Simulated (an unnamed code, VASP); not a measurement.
## H12C25 (graphene/graphane periodic stack) in two plane-wave programs

Wanted: the spread between two codes on one cell, functional and k mesh. Of the first pair: The structure shown is the start of the unnamed-code relaxation below; VASP solves that cell, so the two are compared at the walk's first step.

Program: the unnamed code. Level of theory: plane waves, with VASP 6.6.1 beside it; PBEsol. Results are calculated unless marked as measured.

## 1. Set-up

The cell holds 74 atoms: 50 C and 24 H. Cell: a = 8.834 Å, b = 8.834 Å, c = 8.340 Å, α = 90.0°, β = 90.0°, γ = 120.0°. As first built, before any earlier steps moved the atoms or strained the cell (in the runner's words): 13 cells of graphene (a = 2.46 A, strained -0.40 %) and 12 cells of graphane (a = 2.54 A, +0.40 %) on one hexagonal cell, twist 16.10 deg; facing atoms 2.82, 2.84 A apart; periodic along z; displaced by a Gaussian of 0.01 A. The structure's axis is c.

## 2. The unnamed code: relaxation, PBEsol

The unnamed code runs on its default PAW (the set named soft_2) files.

The two programs are compared at the cell with which this relaxation starts, whose forces are those of its first step.

Input file input.yaml:

```yaml
crystal:
  lattice:
    - [8.8342, 0.0, 0.0]
    - [-4.4171, 7.65064, 0.0]
    - [0.0, 0.0, 8.34]
  atoms:
    - { symbol: C, position: [0.25515, 0.89513, 0.99996] }
    - { symbol: C, position: [0.20566, 0.71752, 0.99917] }
    - { symbol: C, position: [0.3337, 0.66723, 0.00064] }
    - { symbol: C, position: [0.28386, 0.48637, 0.001] }
    - { symbol: C, position: [0.56316, 0.9758, 0.99802] }
    - { symbol: C, position: [0.51312, 0.79449, 0.99837] }
    - { symbol: C, position: [0.17848, 0.12792, 0.00137] }
    - { symbol: C, position: [0.12961, 0.94937, 0.00081] }
    - { symbol: C, position: [0.40853, 0.43524, 0.99944] }
    - { symbol: C, position: [0.35946, 0.25728, 0.9986] }
    - { symbol: C, position: [0.64286, 0.74332, 0.99906] }
    - { symbol: C, position: [0.58806, 0.56419, 0.0005] }
    - { symbol: C, position: [0.87004, 0.04867, 0.00044] }
    - { symbol: C, position: [0.82177, 0.87096, 0.00064] }
    - { symbol: C, position: [0.48672, 0.20385, 0.0002] }
    - { symbol: C, position: [0.43495, 0.0241, 0.99981] }
    - { symbol: C, position: [0.71721, 0.51406, 0.99965] }
    - { symbol: C, position: [0.66768, 0.33352, 0.99893] }
    - { symbol: C, position: [0.94807, 0.82003, 0.99851] }
    - { symbol: C, position: [0.89769, 0.64127, 0.00044] }
    - { symbol: C, position: [0.79714, 0.2828, 0.0] }
    - { symbol: C, position: [0.7413, 0.10222, 0.99975] }
    - { symbol: C, position: [0.0251, 0.59063, 0.99854] }
    - { symbol: C, position: [0.97642, 0.41165, 0.00083] }
    - { symbol: C, position: [0.10345, 0.35964, 0.99966] }
    - { symbol: C, position: [0.05069, 0.17912, 0.00026] }
    - { symbol: C, position: [0.09957, 0.91955, 0.5289] }
    - { symbol: C, position: [0.10059, 0.755, 0.4689] }
    - { symbol: H, position: [0.10301, 0.92117, 0.66018] }
    - { symbol: H, position: [0.09947, 0.75381, 0.33668] }
    - { symbol: C, position: [0.26937, 0.25549, 0.5263] }
    - { symbol: C, position: [0.26729, 0.08744, 0.47241] }
    - { symbol: H, position: [0.26778, 0.25459, 0.65873] }
    - { symbol: H, position: [0.26701, 0.08849, 0.34019] }
    - { symbol: C, position: [0.09891, 0.41966, 0.52474] }
    - { symbol: C, position: [0.09996, 0.25366, 0.47136] }
    - { symbol: H, position: [0.10016, 0.42078, 0.65885] }
    - { symbol: H, position: [0.09794, 0.25305, 0.33913] }
    - { symbol: C, position: [0.26569, 0.75213, 0.52623] }
    - { symbol: C, position: [0.26593, 0.58681, 0.47135] }
    - { symbol: H, position: [0.26725, 0.75414, 0.65859] }
    - { symbol: H, position: [0.26489, 0.58411, 0.33721] }
    - { symbol: C, position: [0.43336, 0.0878, 0.52761] }
    - { symbol: C, position: [0.43341, 0.92092, 0.47065] }
    - { symbol: H, position: [0.43582, 0.08835, 0.65937] }
    - { symbol: H, position: [0.4345, 0.92104, 0.33888] }
    - { symbol: C, position: [0.43434, 0.58795, 0.52704] }
    - { symbol: C, position: [0.43288, 0.41876, 0.47058] }
    - { symbol: H, position: [0.43329, 0.58737, 0.65903] }
    - { symbol: H, position: [0.43373, 0.42103, 0.33694] }
    - { symbol: C, position: [0.60117, 0.91897, 0.52807] }
    - { symbol: C, position: [0.60064, 0.75472, 0.46986] }
    - { symbol: H, position: [0.60172, 0.92133, 0.65905] }
    - { symbol: H, position: [0.60039, 0.75443, 0.33988] }
    - { symbol: C, position: [0.76866, 0.25328, 0.52631] }
    - { symbol: C, position: [0.76722, 0.08864, 0.47172] }
    - { symbol: H, position: [0.7693, 0.25664, 0.66191] }
    - { symbol: H, position: [0.76849, 0.08774, 0.33667] }
    - { symbol: C, position: [0.60159, 0.42251, 0.52584] }
    - { symbol: C, position: [0.59947, 0.25438, 0.47142] }
    - { symbol: H, position: [0.60202, 0.42184, 0.65787] }
    - { symbol: H, position: [0.60085, 0.25506, 0.33729] }
    - { symbol: C, position: [0.76978, 0.75458, 0.52833] }
    - { symbol: C, position: [0.7664, 0.58646, 0.46797] }
    - { symbol: H, position: [0.76697, 0.75362, 0.65851] }
    - { symbol: H, position: [0.7682, 0.58618, 0.33669] }
    - { symbol: C, position: [0.93296, 0.08495, 0.52618] }
    - { symbol: C, position: [0.93204, 0.91984, 0.47038] }
    - { symbol: H, position: [0.93384, 0.08521, 0.66009] }
    - { symbol: H, position: [0.93534, 0.92018, 0.33828] }
    - { symbol: C, position: [0.93393, 0.58817, 0.52751] }
    - { symbol: C, position: [0.93449, 0.42059, 0.47178] }
    - { symbol: H, position: [0.93558, 0.58758, 0.66032] }
    - { symbol: H, position: [0.93456, 0.42009, 0.33854] }
kpoints:
  mp_grid: { grid: [3, 3, 2] }
hamiltonian:
  xc: pbesol
scf:
  occupations: { method: fermi_dirac, width: 0.05 }
output:
  forces: true
relax:
  f_tol: 0.05
  max_steps: 150
  cell: {}
```

Command:

```console
> dft run input.yaml --threads 8 --pin off --max-ram 15872MiB --backend cpu --events-out ev --progress --plain --runs-dir out
```

Numbers of over 12 decimals in the logs are rounded to 6 here.

Output:

```text
Engine: dft, aarch64-unknown-linux-gnu
Pseudopotentials: kind: paw
Pseudopotential: C, paw, valence charge 4, recommended cutoff 420 eV (normal), C.paw
Pseudopotential: H, paw, valence charge 1, recommended cutoff 420 eV (normal), H.paw
Functional definition: PBEsol
  exchange = pbesol_x
  correlation = pbesol_c
Crystal: 74 atoms, lattice volume = 563.678 Å³
Basis set: ecut = 420 eV, 11037 PW (Γ), exchange–correlation on 120×120×120 points (8 copies of the dense FFT grid, shifted against one another)
Bands: 186, of which v1, the nominal top of the filled ones, is band 112 counted from 1 (111 counted from 0)
Symmetry: 1 space group operations
Space group: P1 (ITA 1), of the structure as read, at distance tolerance 8.3e-5 Å
k-points: 10 of 18 (time reversal used)
Non-local potential: C, projectors of the file, l = 0: 2, l = 1: 2, l = 2: 1
Non-local potential: H, projectors of the file, l = 0: 2, l = 1: 1
PAW form: soft (Blöchl's): semilocal exchange-correlation on the pseudo side does not see the compensation charge
PAW frozen core: C, regenerated for the run's functional, and the local potential with it (the file was generated under x = pbe(κ = 0.804, μ = 0.219515), c = pbe(β = 0.066725))
PAW one-centre angular grid: C, 110 points (default); XC on 64 Gauss nodes
PAW one-centre angular grid: H, 110 points (default); XC on 64 Gauss nodes
Initial density: superposition of atomic densities (neutral atoms: chi_scale 0, normalization atom), corrected by the library's trained network
Initial wavefunctions: pseudopotential atomic-orbital guess
Functional: x = pbesol(κ = 0.804, μ = 0.123457), c = pbesol(β = 0.046)
SCF iter   1: F=—  HF=-12716.138784 eV  |F-HF|=—  |Δ(HF+E_count)|=         —  Δρ=6.71e-3  dr2=1.15e0  ethr=1.77e-3  ⟨swp⟩=6.0  Hψ=8345  notcnv=0  defer=282
preconditioner: auto → LDOS  [metal: Δε(μ)=0.046 eV  Ē_g=15.976 eV  σ=0.050 eV  W_gap=0.23  n_scr=132 (ndim 8)  ℏωp=23.4 eV  f_vac=0.039  D(μ)=4.05/eV (n_scr^D=20)  β→1.0]
SCF iter   2: F=—  HF=-12716.252995 eV  |F-HF|=—  |Δ(HF+E_count)|=   1.14e-1  Δρ=1.10e-2  dr2=2.44e0  ethr=5.14e-4  ⟨swp⟩=2.9  Hψ=2986  notcnv=0  defer=668
preconditioner: auto → Resta (q_TF=auto, 2.339 Å⁻¹)  ε∞=3.2  [insulator: Δε(μ)=0.280 eV  Ē_g=15.917 eV  σ=0.050 eV  W_gap=0.88  n_scr=132 (ndim 8)  ℏωp=23.4 eV  f_vac=0.065  D(μ)=0.76/eV (n_scr^D=0)  ε∞_Penn≈3.2  β→0.5]
SCF iter   3: F=—  HF=-12715.635205 eV  |F-HF|=—  |Δ(HF+E_count)|=   6.18e-1  Δρ=3.32e-3  dr2=7.62e-2  ethr=5.14e-4  ⟨swp⟩=2.2  Hψ=2678  notcnv=0  defer=648
SCF iter   4: F=—  HF=-12715.649721 eV  |F-HF|=—  |Δ(HF+E_count)|=   1.45e-2  Δρ=2.80e-3  dr2=2.47e-1  ethr=3.40e-5  ⟨swp⟩=2.0  Hψ=2823  notcnv=0  defer=662
SCF iter   5: F=—  HF=-12715.607379 eV  |F-HF|=—  |Δ(HF+E_count)|=   4.23e-2  Δρ=4.50e-4  dr2=1.88e-3  ethr=3.40e-5  ⟨swp⟩=2.0  Hψ=2122  notcnv=0  defer=662
SCF iter   6: F=—  HF=-12715.607290 eV  |F-HF|=—  |Δ(HF+E_count)|=   8.92e-5  Δρ=2.18e-4  dr2=1.08e-3  ethr=8.38e-7  ⟨swp⟩=1.6  Hψ=2182  notcnv=0  defer=662
SCF iter   7: F=—  HF=-12715.607043 eV  |F-HF|=—  |Δ(HF+E_count)|=   2.46e-4  Δρ=9.01e-5  dr2=2.81e-4  ethr=4.83e-7  ⟨swp⟩=2.0  Hψ=1787  notcnv=0  defer=662
SCF iter   8: F=—  HF=-12715.606996 eV  |F-HF|=—  |Δ(HF+E_count)|=   4.76e-5  Δρ=6.76e-5  dr2=1.71e-4  ethr=1.26e-7  ⟨swp⟩=1.0  Hψ=1198  notcnv=0  defer=662
SCF iter   9: F=—  HF=-12715.606941 eV  |F-HF|=—  |Δ(HF+E_count)|=   5.45e-5  Δρ=3.74e-5  dr2=4.88e-5  ethr=7.65e-8  ⟨swp⟩=2.0  Hψ=1470  notcnv=0  defer=662
SCF iter  10: F=—  HF=-12715.607123 eV  |F-HF|=—  |Δ(HF+E_count)|=   1.82e-4  Δρ=1.05e-5  dr2=2.43e-6  ethr=2.18e-8  ⟨swp⟩=2.0  Hψ=1915  notcnv=0  defer=662
SCF iter  11: F=—  HF=-12715.607122 eV  |F-HF|=—  |Δ(HF+E_count)|=   7.67e-7  Δρ=2.79e-6  dr2=1.73e-7  ethr=1.09e-9  ⟨swp⟩=2.0  Hψ=1947  notcnv=0  defer=662
SCF iter  12: F=-12715.607122 eV  HF=-12715.607122 eV  |F-HF|=2.52e-9  |Δ(HF+E_count)|=   5.45e-8  Δρ=7.81e-7  dr2=4.36e-9  ethr=4.46e-11  ⟨swp⟩=4.0  Hψ=5037  notcnv=0
SCF 1 converged in 12 iterations: F = -12715.607122 eV  dr2 = 4.36e-9
  greatest PAW one-centre occupation: 0.680 electrons in one spin orbital (limit 2), on the C atom at site 8 (counted from 0), in its partial waves of l = 0
relax step   1: F+E_penalty+E_count = -12715.60712211 eV  Δ(F+E_penalty+E_count) = +0.000e0 eV  max|allowed force component| = 1.880e0 eV/Å  Δτ_max = 0.0000 Å  P = -0.603 GPa  Ω = 563.678 Å³  (12 SCF iters, dr2 threshold 1.00e-7 eV, accepted)
Crystal: 74 atoms, lattice volume = 579.816 Å³
Basis set: ecut = 420 eV, 11417 PW (Γ), exchange–correlation on 120×120×120 points (8 copies of the dense FFT grid, shifted against one another)
Initial density: handed on by an earlier stage of this run
Initial wavefunctions: those handed on with the density
iter 1 solved again at ethr=1.05e-4 eV; its pass at ethr=3.10e-3 eV (dr2=2.36e-1 eV) is discarded
[...]
atom  36  C     -0.00009723    -0.00018834    -0.00307264
  atom  37  H      0.00002862     0.00015112    -0.00328664
  atom  38  H      0.00016981    -0.00000067     0.00306484
  atom  39  C     -0.00011924     0.00000607     0.00312492
  atom  40  C      0.00021507     0.00005687    -0.00313066
  atom  41  H      0.00000153     0.00012635    -0.00301438
  atom  42  H     -0.00004718    -0.00013087     0.00299178
  atom  43  C      0.00017253    -0.00005381     0.00308395
  atom  44  C      0.00018871     0.00014332    -0.00281463
  atom  45  H     -0.00011348     0.00000038    -0.00302422
  atom  46  H     -0.00001558    -0.00021552     0.00289160
  atom  47  C     -0.00006182    -0.00004741     0.00286181
  atom  48  C     -0.00009184     0.00013901    -0.00321851
  atom  49  H      0.00001720     0.00016090    -0.00273693
  atom  50  H      0.00012969    -0.00001190     0.00304281
  atom  51  C     -0.00014441    -0.00000172     0.00279033
  atom  52  C      0.00032408    -0.00009404    -0.00270853
  atom  53  H      0.00007021    -0.00001030    -0.00282602
  atom  54  H     -0.00003367     0.00000891     0.00270811
  atom  55  C     -0.00020850     0.00006494     0.00342950
  atom  56  C      0.00001846    -0.00010210    -0.00330079
  atom  57  H     -0.00007593     0.00001551    -0.00335623
  atom  58  H     -0.00001946    -0.00003216     0.00320800
  atom  59  C      0.00004867     0.00004229     0.00298888
[...]
atom  67  C     -0.00010718     0.00004858     0.00330377
  atom  68  C      0.00016614    -0.00015074    -0.00289704
  atom  69  H     -0.00001817    -0.00004400    -0.00324245
  atom  70  H      0.00008582     0.00014618     0.00283111
  atom  71  C     -0.00000554     0.00018564     0.00319084
  atom  72  C     -0.00010292     0.00006160    -0.00315914
  atom  73  H     -0.00001642    -0.00008978    -0.00302337
  atom  74  H     -0.00002166     0.00004288     0.00310476
  max |Σ_I F_I| component: 1.56e-6 eV/Å
--- Stress (GPa, compression-positive) ---
        0.005293       0.000233       0.000163
        0.000232       0.004718      -0.000022
        0.000164      -0.000022       0.006699
  P = ⅓ Tr σ = 0.0056 GPa (0.056 kbar)
--- Relaxed structure (9 steps of the walk, 9 accepted, 4 SCFs on fresh bases) ---
  F+E_penalty+E_count = -12716.03276171 eV   max|allowed force component| = 3.430e-3 eV/Å   (the final SCF, on the basis selected at the relaxed cell)
  cell:  # Å, volume = 588.1114 Å³
    - [8.818342, -3.909172162162592e-6, 0.00295549]
    - [-4.409174, 7.636922, -0.00201593]
    - [0.00279015, -0.000586677, 8.732819]
  atoms:
    - { symbol: C, position: [0.256402, 0.897390, 0.999452] }
    - { symbol: C, position: [0.205120, 0.717904, 0.999320] }
    - { symbol: C, position: [0.333329, 0.666621, -0.000940809] }
    - { symbol: C, position: [0.282045, 0.487129, -0.00107014] }
    - { symbol: C, position: [0.564090, 0.974313, 0.999155] }
    - { symbol: C, position: [0.512805, 0.794822, 0.998992] }
    - { symbol: C, position: [0.179477, 0.128156, -0.000737685] }
    - { symbol: C, position: [0.128198, 0.948670, -0.000576281] }
    - { symbol: C, position: [0.410249, 0.435852, 0.998846] }
    - { symbol: C, position: [0.358967, 0.256362, 0.999073] }
    - { symbol: C, position: [0.641014, 0.743539, 0.998881] }
    - { symbol: C, position: [0.589736, 0.564057, -0.00120461] }
    - { symbol: C, position: [0.871781, 0.051229, -0.000872687] }
    - { symbol: C, position: [0.820502, 0.871746, -0.000917819] }
    - { symbol: C, position: [0.487168, 0.205086, -0.000845395] }
    - { symbol: C, position: [0.435884, 0.025594, 0.999313] }
    - { symbol: C, position: [0.717941, 0.512777, 0.998958] }
    - { symbol: C, position: [0.666660, 0.333293, 0.999050] }
    - { symbol: C, position: [0.948707, 0.820462, 0.999277] }
    - { symbol: C, position: [0.897432, 0.640985, -0.000814737] }
    - { symbol: C, position: [0.794865, 0.282009, -0.000893547] }
    - { symbol: C, position: [0.743577, 0.102516, 0.999130] }
    - { symbol: C, position: [0.025639, 0.589700, 0.999261] }
    - { symbol: C, position: [0.974356, 0.410213, -0.000849317] }
[...]
- { symbol: H, position: [0.100613, 0.920584, 0.652519] }
    - { symbol: H, position: [0.100727, 0.753815, 0.345407] }
[...]
- { symbol: H, position: [0.267167, 0.253782, 0.652699] }
    - { symbol: H, position: [0.267452, 0.087327, 0.345444] }
[...]
- { symbol: H, position: [0.100528, 0.420572, 0.652696] }
    - { symbol: H, position: [0.100765, 0.253915, 0.345573] }
[...]
- { symbol: H, position: [0.267193, 0.753997, 0.652587] }
    - { symbol: H, position: [0.267498, 0.587157, 0.345604] }
[...]
- { symbol: H, position: [0.433844, 0.087213, 0.652588] }
    - { symbol: H, position: [0.434168, 0.920565, 0.345483] }
[...]
- { symbol: H, position: [0.433853, 0.587271, 0.652838] }
    - { symbol: H, position: [0.434132, 0.420632, 0.345704] }
[...]
- { symbol: H, position: [0.600532, 0.920679, 0.652704] }
    - { symbol: H, position: [0.600706, 0.753815, 0.345689] }
[...]
- { symbol: H, position: [0.767263, 0.253942, 0.652676] }
    - { symbol: H, position: [0.767398, 0.087210, 0.345570] }
    - { symbol: C, position: [0.600650, 0.420568, 0.525131] }
    - { symbol: C, position: [0.600688, 0.253917, 0.473225] }
    - { symbol: H, position: [0.600633, 0.420568, 0.652791] }
    - { symbol: H, position: [0.600806, 0.254001, 0.345575] }
    - { symbol: C, position: [0.767336, 0.753923, 0.525091] }
    - { symbol: C, position: [0.767328, 0.587236, 0.473274] }
    - { symbol: H, position: [0.767352, 0.754016, 0.652748] }
    - { symbol: H, position: [0.767321, 0.587184, 0.345625] }
    - { symbol: C, position: [0.933987, 0.087248, 0.525006] }
    - { symbol: C, position: [0.933997, 0.920575, 0.473160] }
    - { symbol: H, position: [0.933911, 0.087241, 0.652655] }
    - { symbol: H, position: [0.933946, 0.920501, 0.345505] }
    - { symbol: C, position: [0.933995, 0.587252, 0.524977] }
    - { symbol: C, position: [0.934005, 0.420564, 0.473200] }
    - { symbol: H, position: [0.934031, 0.587343, 0.652626] }
    - { symbol: H, position: [0.934089, 0.420511, 0.345549] }
```

Wall time 4.1 min (8 threads of Arm Neoverse V1, shared host); peak memory 4 GiB.

(Continued in part 2 of 2.)

[Lines on the potential files, build, host, timing and source positions are cut from VASP's logs without a mark.]

[Logs are printed without paths, hosts, clocks, repeated set-up lines and the standing remarks that a program may print on its own settings, such as how far it seeks lower states.]

[Hosts, paths, dates, database ids (printed as entryN), source tags and the programs' standing remarks are cut or masked in the printed files.]

[VASP runs that did not converge can be left out without a line of their own.]
